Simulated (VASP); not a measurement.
Calculation: PBEsol GGA, VASP's PBE PAW potentials (set 64) (plane waves; VASP).

Input for VASP

### INCAR
```
SYSTEM = ZnTe
PREC = Accurate
ENCUT = 520
EDIFF = 1E-7
NELM = 100
ALGO = Normal
LREAL = .FALSE.
LASPH = .TRUE.
ISMEAR = 0
SIGMA = 0.05
GGA = PS
LMAXMIX = 4
LWAVE = .FALSE.
LCHARG = .FALSE.
ISIF = 2
```

File POSCAR:
```
ZnTe
4.2936940
  0.0000000000   0.7071067114   0.7071067114
  0.7071067114   0.0000000000   0.7071067114
  0.7071067114   0.7071067114   0.0000000000
Zn Te
1 1
Cart
  0.0000000000   0.0000000000   0.0000000000
  0.3535533557   0.3535533557   0.3535533557
```

**KPOINTS**
```
Regular mesh
0
G
 8 8 8
0 0 0
```

POTCAR, in this order: Zn Te (PBE.64 set). Program: vasp_std.

Unless said otherwise, spin-orbit coupling is left out, though it shifts the bands of the heavy elements here.

Question: Estimate the energy per atom (σ→0), band gap (on the k-mesh).

Answer: 
- energy per atom (σ→0) = -2.958 eV/atom
- band gap (on the k-mesh) = 1.23 eV

OSZICAR:
```
...
DAV:   7    -0.591839530339E+01    0.12390E-01   -0.13143E-01   854   0.449E+00    0.163E+00
DAV:   8    -0.591595816362E+01    0.24371E-02   -0.48550E-03   952   0.735E-01    0.379E-01
DAV:   9    -0.591584121921E+01    0.11694E-03   -0.82069E-04   906   0.462E-01    0.128E-01
DAV:  10    -0.591584658020E+01   -0.53610E-05   -0.12041E-04   877   0.120E-01    0.905E-02
DAV:  11    -0.591586818243E+01   -0.21602E-04   -0.38542E-05   802   0.409E-02    0.160E-02
DAV:  12    -0.591586986767E+01   -0.16852E-05   -0.54753E-06   963   0.346E-02    0.179E-02
DAV:  13    -0.591586977717E+01    0.90505E-07   -0.97951E-07   844   0.118E-02
   1 F= -.59158698E+01 E0= -.59158698E+01  d E =-.172954E-12
```

The compound is ZnTe in the zinc blende structure. It was relaxed first.
